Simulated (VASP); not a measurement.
# NiMoIrPdW (P3m1) in VASP: settings compared

Aim: see how the results for NiMoIrPdW move with the level of theory and the settings. Levels: PBE, PBEsol, PBE+D4, r2SCAN+rVV10. Tasks: single point, relaxation of cell and atoms.

All numbers are computed with VASP 6.6.1; they aren't measurements. Logs are shortened: lines on timing, memory, paths and dates and some standing lists are left out, and cuts for length are marked.

## 1. The cell of the first run

It takes space group P3m1 (No. 156, trigonal). Conventional cell: a = 4.147 Å, b = 4.147 Å, c = 5.416 Å, α = 90.00°, β = 90.00°, γ = 120.00°. Ni (site symmetry 3m) has 3 W at 2.40 Å and 3 Ir at 2.71 Å and 3 Pd at 2.82 Å within 3.2 Å. Within 3.4 Å of Mo (site symmetry 3m) lie 2 W at 2.49 to 2.92 Å and 3 Ir at 2.64 Å and 3 Pd at 2.85 Å and 3 Ni at 3.37 Å. Within 3.5 Å of Pd (site symmetry 3m) lie 2 Ir at 2.65 to 2.76 Å and 3 W at 2.76 Å and 3 Ni at 2.82 Å and 3 Mo at 2.85 Å. Ir (site symmetry 3m) has 3 Mo at 2.64 Å and 2 Pd at 2.65 to 2.76 Å and 3 Ni at 2.71 Å and 3 W at 2.77 Å within 3.5 Å. W (site symmetry 3m) has 3 Ni at 2.40 Å and 2 Mo at 2.49 to 2.92 Å and 3 Pd at 2.76 Å and 3 Ir at 2.77 Å within 3.2 Å.

## 2. Single point, PBE, collinear spin, ferromagnetic start

File INCAR:

```
SYSTEM = NiMoIrPdW
PREC     = Accurate       ! precision mode
ENCUT    = 520            ! plane-wave cutoff, eV
EDIFF    = 1E-6           ! SCF threshold, eV
ISMEAR   = -1             ! smearing method
SIGMA    = 0.05           ! smearing width, eV
LREAL    = .False.        ! projectors in reciprocal space
LASPH    = .True.         ! aspherical terms in the spheres
NELM     = 150            ! most SCF steps
ALGO     = Normal         ! electronic algorithm
ISIF     = 2              ! what is computed and relaxed
LWAVE    = .False.        ! write WAVECAR
LCHARG   = .True.         ! write CHGCAR
ISPIN    = 2              ! spin polarisation
MAGMOM   = 1 1 0 0.6 0    ! initial moments
LORBIT   = 11             ! projections on sites
LMAXMIX  = 4              ! l up to which the mixer works
GGA      = PE             ! functional
LELF     = .True.         ! ELF
LVHAR    = .True.       
NBANDS   = 40             ! bands
```

File KPOINTS:

```
Automatic mesh
0
Gamma
  5 5 3
  0 0 0
```

File POSCAR:

```
NiMoIrPdW
1.0
    4.1467000000      0.0000000000      0.0000000000
   -2.0733500000      3.5911500000      0.0000000000
    0.0000000000      0.0000000000      5.4162900000
Ni Mo Pd Ir W
1 1 1 1 1
Direct
    0.0000000000      0.0000000000      0.0222100000
    0.6666700000      0.3333300000      0.4599600000
    0.3333300000      0.6666700000      0.7460100000
    0.3333300000      0.6666700000      0.2564100000
    0.6666700000      0.3333300000      0.9998500000
```

Potentials or basis: VASP PAW PBE potentials, release 64 (Ni, Mo_sv, Pd, Ir, W_sv).

Started as:

```
> cat potpaw_PBE.64/Ni/POTCAR potpaw_PBE.64/Mo_sv/POTCAR potpaw_PBE.64/Pd/POTCAR potpaw_PBE.64/Ir/POTCAR potpaw_PBE.64/W_sv/POTCAR > POTCAR
> mpirun -np 1 vasp_std > vasp.out
```

OUTCAR:

```text
SYSTEM = NiMoIrPdW
   PREC = Accurate
   ENCUT = 520
   EDIFF = 1E-6
   ISMEAR = -1
   LREAL = .False.
   LASPH = .True.
   NELM = 150
   ISIF = 2
   ISPIN = 2
   LORBIT = 11
   GGA = PE

 ion  position               nearest neighbor table
   1  0.000  0.000  0.022-   5 2.40   5 2.40   5 2.40   4 2.71   4 2.71   4 2.71   3 2.82   3 2.82
                             3 2.82
   2  0.667  0.333  0.460-   5 2.49   4 2.64   4 2.64   4 2.64   3 2.85   3 2.85   3 2.85   5 2.92

   3  0.333  0.667  0.746-   4 2.65   5 2.76   5 2.76   5 2.76   4 2.76   1 2.82   1 2.82   1 2.82
                             2 2.85   2 2.85   2 2.85
   4  0.333  0.667  0.256-   2 2.64   2 2.64   2 2.64   3 2.65   1 2.71   1 2.71   1 2.71   3 2.76
                             5 2.77   5 2.77   5 2.77
   5  0.667  0.333  1.000-   1 2.40   1 2.40   1 2.40   2 2.49   3 2.76   3 2.76   3 2.76   4 2.77
                             4 2.77   4 2.77   2 2.92

  LATTYP: Found a hexagonal cell.
 ALAT       =     4.1467000000
 C/A-ratio  =     1.3061687607

  Lattice vectors:

 A1 = (   4.1467000000,   0.0000000000,   0.0000000000)
 A2 = (  -2.0733500000,   3.5911500000,   0.0000000000)
 A3 = (   0.0000000000,   0.0000000000,   5.4162900000)

Analysis of symmetry for initial positions (statically):
=====================================================================
 Subroutine PRICEL returns:
 Original cell was already a primitive cell.

 Routine SETGRP: Setting up the symmetry group for a
 hexagonal supercell.

 Subroutine GETGRP returns: Found  2 space group operations
 (whereof  2 operations were pure point group operations)
 out of a pool of 24 trial point group operations.

The static configuration has the point symmetry C_1h.

Analysis of symmetry for dynamics (positions and initial velocities):
=====================================================================
 Subroutine PRICEL returns:
 Original cell was already a primitive cell.

 Routine SETGRP: Setting up the symmetry group for a
 hexagonal supercell.

 Subroutine GETGRP returns: Found  2 space group operations
 (whereof  2 operations were pure point group operations)
 out of a pool of 24 trial point group operations.

The dynamic configuration has the point symmetry C_1h.

Analysis of structural, dynamic, and magnetic symmetry:
=====================================================================
 Subroutine PRICEL returns:
 Original cell was already a primitive cell.

 Routine SETGRP: Setting up the symmetry group for a
 hexagonal supercell.

 Subroutine GETGRP returns: Found  2 space group operations
 (whereof  2 operations were pure point group operations)
 out of a pool of 24 trial point group operations.

The overall configuration has the point symmetry C_1h.

 Subroutine INISYM returns: Found  2 space group operations
 (whereof  2 operations are pure point group operations),
 and found     1 'primitive' translations

----------------------------------------------------------------------------------------

                                     Primitive cell

  volume of cell :      80.6563

  direct lattice vectors                    reciprocal lattice vectors
     4.146700000  0.000000000  0.000000000     0.241155618  0.139231166  0.000000000
    -2.073350000  3.591150000  0.000000000     0.000000000  0.278462331  0.000000000
     0.000000000  0.000000000  5.416290000     0.000000000  0.000000000  0.184628223

  length of vectors
     4.146700000  4.146702129  5.416290000     0.278462474  0.278462331  0.184628223

  position of ions in fractional coordinates (direct lattice)
     0.000000000  0.000000000  0.022210000
     0.666670000  0.333330000  0.459960000
     0.333330000  0.666670000  0.746010000
     0.333330000  0.666670000  0.256410000
     0.666670000  0.333330000  0.999850000

  ion indices of the primitive-cell ions
   primitive index   ion index
                 1           1
                 2           2
                 3           3
                 4           4
                 5           5

----------------------------------------------------------------------------------------

 KPOINTS: Automatic mesh

Automatic generation of k-mesh.
 Grid dimensions read from file:
 generate k-points for:    5    5    3

 Generating k-lattice:

  Cartesian coordinates                     Fractional coordinates (reciprocal lattice)
     0.048231124  0.027846233  0.000000000     0.200000000 -0.000000000  0.000000000
     0.000000000  0.055692466  0.000000000     0.000000000  0.200000000  0.000000000
     0.000000000  0.000000000  0.061542741     0.000000000  0.000000000  0.333333333

  Length of vectors
     0.055692495  0.055692466  0.061542741

  Shift w.r.t. Gamma in fractional coordinates (k-lattice)
     0.000000000  0.000000000  0.000000000

 Subroutine IBZKPT returns following result:
 ===========================================

 Found     24 irreducible k-points:

 Following reciprocal coordinates:
            Coordinates               Weight
  0.000000  0.000000  0.000000      1.000000
  0.200000 -0.000000  0.000000      4.000000
 -0.200000  0.200000  0.000000      2.000000
  0.400000 -0.000000  0.000000      4.000000
 -0.400000  0.400000  0.000000      2.000000
  0.200000  0.200000  0.000000      2.000000
[... 16 lines left out ...]
  0.400000  0.400000  0.333333      4.000000
 -0.400000 -0.200000  0.333333      4.000000
   k-points           NKPTS =     24   k-points in BZ     NKDIM =     24   number of bands    NBANDS=     40
   number of dos      NEDOS =    301   number of ions     NIONS =      5
   total plane-waves  NPLWV =  40960
   dimension x,y,z NGX =    32 NGY =   32 NGZ =   40
   dimension x,y,z NGXF=    64 NGYF=   64 NGZF=   80
   ions per type =               1   1   1   1   1
   NGX,Y,Z   is equivalent  to a cutoff of  12.83, 12.83, 12.28 a.u.
   NGXF,Y,Z  is equivalent  to a cutoff of  25.66, 25.66, 24.55 a.u.
 SYSTEM =  NiMoIrPdW
   PREC   = accura    normal or accurate (medium, high low for compatibility)
   ISTART =      0    job   : 0-new  1-cont  2-samecut
   ICHARG =      2    charge: 1-file 2-atom 10-const
   ISPIN  =      2    spin polarized calculation?
   LNONCOLLINEAR =      F non collinear calculations
   LSORBIT =      F    spin-orbit coupling
   LASPH  =      T    aspherical Exc in radial PAW
   ENCUT  =  520.0 eV  38.22 Ry    6.18 a.u.   7.71  7.71 10.07*2*pi/ulx,y,z
   NELM   =    150;   NELMIN=  2; NELMDL= -5     # of ELM steps
   EDIFF  = 0.1E-05   stopping-criterion for ELM
   LREAL  =      F    real-space projection
   EDIFFG = 0.1E-04   stopping-criterion for IOM
   NSW    =      0    number of steps for IOM
   IBRION =     -1    ionic relax: 0-MD 1-quasi-New 2-CG
   NFREE  =      0    steps in history (QN), initial steepest desc. (CG)
   ISIF   =      2    stress and relaxation
   ISYM   =      2    0-nonsym 1-usesym 2-fastsym
   POTIM  = 0.5000    time-step for ionic-motion
   TEBEG  =    0.0;   TEEND  =   0.0 temperature during run
   PSTRESS=    0.0 pullay stress
   NELECT =      57.0000    total number of electrons
   NUPDOWN=      -1.0000    fix difference up-down
   EMIN   =  10.00;   EMAX   =-10.00  energy-range for DOS
   EFERMI =   0.00;   METHOD = LEGACY
   ISMEAR =    -1;   SIGMA  =   0.05  broadening in eV -4-tet -1-fermi 0-gaus
   EFERMI_NEDOS =   21; number of points for ismear=-14 and -15
   IALGO  =     38    algorithm
   IMIX   =      4    mixing-type and parameters
     AMIX     =   0.40;   BMIX     =  1.00
     AMIX_MAG =   1.60;   BMIX_MAG =  1.00
  volume/ion in A,a.u.               =      16.13       108.86
  Fermi-wavevector in a.u.,A,eV,Ry     =   1.458211  2.755620 28.931154  2.126380
  Thomas-Fermi vector in A             =   2.574922
   LORBIT       =     11    0 simple, 1 ext, 2 COOP (PROOUT), +10 PAW based schemes
   GGA     = PE    functional components
   LHFCALC =     F    Hartree Fock is set to
   AEXX    =    0.0000 exact exchange contribution
   IVDW    =     0    specifies the selected vdW correction
   LEPSILON=     F    determine dielectric tensor
   LRPA    =     F    only Hartree local field effects (RPA)
 spin polarized calculation
  energy-cutoff  :      520.00
  volume of cell :       80.66
 maximum number of plane-waves:      2187
   NGX = 15   NGY = 15   NGZ = 21

 number of electron      57.0000005 magnetization      -0.0011332

 number of electron      57.0000005 magnetization       0.0000095

 Free energy of the ion-electron system (eV)
  ---------------------------------------------------
  ext. energy  EPLUGINS =         0.00000000
  ---------------------------------------------------
  free energy    TOTEN  =       -42.67484355 eV

  energy without entropy =      -42.66401285  energy(sigma->0) =      -42.66942820

 E-fermi :   9.1611     XC(G=0): -12.5990

 val. band max:        8.9886256473   @ k =   0.4000   0.4000   0.0000
 cond. band min:       9.2451598866   @ k =   0.4000   0.2000   0.3333
 fundamental gap:      0.2565342393
 Fermi energy:         9.1611135583

 spin component 1

 k-point     1 :       0.0000    0.0000    0.0000
  band No.  band energies     occupation
      1     -65.1155      1.00000
      2     -51.9794      1.00000
      3     -29.4670      1.00000
      4     -29.3418      1.00000
      5     -29.3418      1.00000
      6     -26.0788      1.00000
[... 32 lines left out ...]
     39      17.1840      0.00000
     40      19.3649      0.00000

 k-point     2 :       0.2000   -0.0000    0.0000
  band No.  band energies     occupation
      1     -65.1152      1.00000
      2     -51.9790      1.00000
      3     -29.4660      1.00000
      4     -29.3466      1.00000
      5     -29.3417      1.00000
      6     -26.0833      1.00000
[... 935 lines left out ...]
     39      15.5680      0.00000
     40      19.1598      0.00000

 k-point    24 :      -0.4000   -0.2000    0.3333
  band No.  band energies     occupation
      1     -65.1147      1.00000
      2     -51.9787      1.00000
      3     -29.4214      1.00000
      4     -29.3532      1.00000
      5     -29.3439      1.00000
      6     -26.0909      1.00000
[... 32 lines left out ...]
     39      15.5679      0.00000
     40      19.1597      0.00000
 Fermi energy:         9.1611135583

 spin component 2

 k-point     1 :       0.0000    0.0000    0.0000
  band No.  band energies     occupation
      1     -65.1155      1.00000
      2     -51.9794      1.00000
      3     -29.4670      1.00000
      4     -29.3418      1.00000
      5     -29.3418      1.00000
      6     -26.0788      1.00000
[... 32 lines left out ...]
     39      17.1840      0.00000
     40      19.3649      0.00000

 k-point     2 :       0.2000   -0.0000    0.0000
  band No.  band energies     occupation
      1     -65.1153      1.00000
      2     -51.9790      1.00000
      3     -29.4660      1.00000
      4     -29.3466      1.00000
      5     -29.3417      1.00000
      6     -26.0833      1.00000
[... 935 lines left out ...]
     39      15.5680      0.00000
     40      19.1597      0.00000

 k-point    24 :      -0.4000   -0.2000    0.3333
  band No.  band energies     occupation
      1     -65.1148      1.00000
      2     -51.9787      1.00000
      3     -29.4214      1.00000
      4     -29.3532      1.00000
      5     -29.3439      1.00000
      6     -26.0909      1.00000
[... 32 lines left out ...]
     39      15.5680      0.00000
     40      19.1597      0.00000

------------------------ aborting loop because EDIFF is reached ----------------------------------------

  FORCE on cell =-STRESS in cart. coord.  units (eV):
  Direction    XX          YY          ZZ          XY          YZ          ZX
  --------------------------------------------------------------------------------------
  -------------------------------------------------------------------------------------
  Total        0.1863244      0.1865036     -0.6706029      0.0001550      0.0000175     -0.0000302
  in kB        3.7011974      3.7047578    -13.3210333      0.0030791      0.0003474     -0.0006009
  external PRESSURE =      -1.9716927 kB  Pullay stress =       0.0000000 kB

 VOLUME and BASIS-vectors are now :
 -----------------------------------------------------------------------------
  energy-cutoff  :      520.00
  volume of cell :       80.66
      direct lattice vectors                 reciprocal lattice vectors
     4.146700000  0.000000000  0.000000000     0.241155618  0.139231166  0.000000000
    -2.073350000  3.591150000  0.000000000     0.000000000  0.278462331  0.000000000
     0.000000000  0.000000000  5.416290000     0.000000000  0.000000000  0.184628223

 POSITION                                       TOTAL-FORCE (eV/Angst)
 -----------------------------------------------------------------------------------
      0.00000      0.00000      0.12030         0.000097     -0.000056      0.049103
      2.07337      1.19704      2.49128        -0.000355      0.000205      0.384683
     -0.00002      2.39411      4.04061         0.000299     -0.000173     -0.084681
     -0.00002      2.39411      1.38879         0.000474     -0.000274      0.027461
      2.07337      1.19704      5.41548        -0.000515      0.000297     -0.376565
 -----------------------------------------------------------------------------------
    total drift:                               -0.000022     -0.000024     -0.000277

  FREE ENERGIE OF THE ION-ELECTRON SYSTEM (eV)
  ---------------------------------------------------
  free  energy   TOTEN  =       -42.6748435542 eV

  energy  without entropy=      -42.6640128492  energy(sigma->0) =      -42.66942820

 total charge

# of ion       s       p       d       tot
------------------------------------------
    1        0.534   0.527   8.389   9.450
    2        2.352   6.128   3.889  12.369
    3        0.576   0.584   8.419   9.578
    4        0.748   0.703   6.968   8.419
    5        2.438   6.304   3.335  12.076
--------------------------------------------------
tot          6.647  14.246  31.000  51.892

 magnetization (x)

# of ion       s       p       d       tot
------------------------------------------
    1        0.000   0.000  -0.000   0.000
    2       -0.000   0.000   0.000   0.000
    3       -0.000  -0.000  -0.000  -0.000
    4       -0.000   0.000  -0.000  -0.000
    5       -0.000  -0.000  -0.000  -0.000
--------------------------------------------------
tot         -0.000   0.000  -0.000  -0.000
```

Run time: 4.9 min. Hardware: 1 thread of Intel Xeon 8259CL, shared host; peak memory 0.33 GiB.

What came out:

```yaml
Free_energy: -42.6748 eV
Pressure: -0.2 GPa
Largest_force: 0.385 eV/Å
Net_moment: 0.00 μB per cell
Valence_electrons_inside_the_program's_atomic_spheres: Ni 9.45; Mo 12.37; Pd 9.58; Ir 8.42; W 12.08
```

Forces on the atoms (eV/Å):
```
Ni   0.000  0.000  0.049
Mo   0.000  0.000  0.385
Pd   0.000  0.000 -0.085
Ir   0.000  0.000  0.027
W   -0.001  0.000 -0.377
```

Caveat: the k points lie up to 0.39 Å⁻¹ apart; the moments typed at the start vanished in this run; spin-orbit coupling is left out, which moves the levels of the heavy elements.

## 3. Single point, PBE, collinear spin, ferromagnetic start

File INCAR:

```
PREC     = Accurate       # precision mode
ENCUT    = 520            # plane-wave cutoff, eV
EDIFF    = 1E-7           # SCF threshold, eV
ISMEAR   = -1             # smearing method
SIGMA    = 0.05           # smearing width, eV
LREAL    = F              # projectors in reciprocal space
LASPH    = T              # aspherical terms in the spheres
NELM     = 150            # most SCF steps
ALGO     = Normal         # electronic algorithm
ISIF     = 2              # what is computed and relaxed
LWAVE    = F              # write WAVECAR
LCHARG   = F              # write CHGCAR
ISPIN    = 2              # spin polarisation
MAGMOM   = 1 1 0 0.6 0    # initial moments
LORBIT   = 11             # projections on sites
LMAXMIX  = 4              # l up to which the mixer works
GGA      = PE             # functional
NBANDS   = 40             # bands
```

File KPOINTS:

```
Automatic mesh
0
Gamma
  5 5 3
```

POSCAR is that of step 2.

Potentials or basis: VASP PAW PBE potentials, release 64 (Ni, Mo_sv, Pd, Ir, W_sv).

Started as:

```
> cat potpaw_PBE.64/Ni/POTCAR potpaw_PBE.64/Mo_sv/POTCAR potpaw_PBE.64/Pd/POTCAR potpaw_PBE.64/Ir/POTCAR potpaw_PBE.64/W_sv/POTCAR > POTCAR
> mpirun -np 1 vasp_std > vasp.out
```

Wall time 4.9 min (1 thread of Intel Xeon 8259CL, shared host); peak memory 0.33 GiB.

Results (log left out):

```
Free energy                                           : -42.6748 eV
Pressure                                              : -0.3 GPa
Largest force                                         : 0.385 eV/Å
Net moment                                            : 0.00 μB per cell
Valence electrons inside the program's atomic spheres : Ni 9.45; Mo 12.37; Pd 9.58; Ir 8.42; W 12.08
```

Forces on the atoms (eV/Å):
```
Ni   0.000  0.000  0.049
Mo   0.000  0.000  0.385
Pd   0.000  0.000 -0.085
Ir   0.000  0.000  0.028
W   -0.001  0.000 -0.376
```

Stress tensor (GPa, compression positive):
```
 0.31  0.00  0.00
 0.00  0.31  0.00
 0.00  0.00 -1.40
```

Levels at points of the mesh, in eV from the Fermi level:
Spin up:
```tsv
k point	band 24	band 25	band 26	band 27	band 28	band 29	band 30	band 31	band 32	band 33
(0.00, 0.00, 0.00)	-1.65	-1.65	-1.42	-1.42	-0.76	0.76	0.76	1.98	1.98	2.37
```
Spin down:
```
           k point  band 24  band 25  band 26  band 27  band 28  band 29  band 30  band 31  band 32  band 33
(0.00, 0.00, 0.00)    -1.65    -1.65    -1.42    -1.42    -0.76     0.76     0.76     1.98     1.98     2.37
```

Caveat: the k points lie up to 0.39 Å⁻¹ apart; the moments typed at the start vanished in this run; spin-orbit coupling is left out, which moves the levels of the heavy elements.

(Part 1 of 2 ends here.)
